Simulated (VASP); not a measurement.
A convergence study with VASP on C (diamond): one setting is varied, all else stays as given below, so the limit is that of these other settings.

```xyz
2
Lattice="0.0000 1.7835 1.7835 1.7835 0.0000 1.7835 1.7835 1.7835 0.0000" Properties=species:S:1:pos:R:3 pbc="T T T"
C      0.0000     0.0000     0.0000
C      0.8918     0.8918     0.8918
```

All values below come from LDA (Ceperley-Alder, Perdew-Zunger), VASP's LDA PAW potentials (set 64) (plane waves; VASP 6.6.1). The tightest run used: 700 eV cut-off, 24×24×24 Γ-centred mesh, Gaussian smearing of 0.010 eV, potentials C.

Question: The settings run are 4×4×4 mesh; 6×6×6 mesh; 8×8×8 mesh; 10×10×10 mesh; 12×12×12 mesh; 14×14×14 mesh; 16×16×16 mesh; 18×18×18 mesh; 20×20×20 mesh; 22×22×22 mesh; 24×24×24 mesh. From which on does the mean ε∞ stay within 0.05  of the tightest run?

Answer: From 10×10×10 mesh on: it is off by 0.01 there and by no more than 0.05 in any finer run, while 8×8×8 mesh is off by 0.06.
```csv
setting,mean ε∞,highest Γ mode (cm⁻¹),irreducible k-points,difference judged ()
4×4×4 mesh,7.35,1312.8,8,1.54
6×6×6 mesh,6.10,1288.4,16,0.30
8×8×8 mesh,5.86,1286.0,29,0.06
10×10×10 mesh,5.81,1285.9,47,0.01
12×12×12 mesh,5.80,1285.8,72,0.00
14×14×14 mesh,5.80,1285.8,104,0.00
16×16×16 mesh,5.80,1285.8,145,0.00
18×18×18 mesh,5.80,1285.8,195,0.00
20×20×20 mesh,5.80,1285.8,256,0.00
22×22×22 mesh,5.80,1285.8,328,0.00
24×24×24 mesh,5.80,1285.8,413,0.00
```

The compound is C in the diamond structure. The cell was not relaxed at this level.
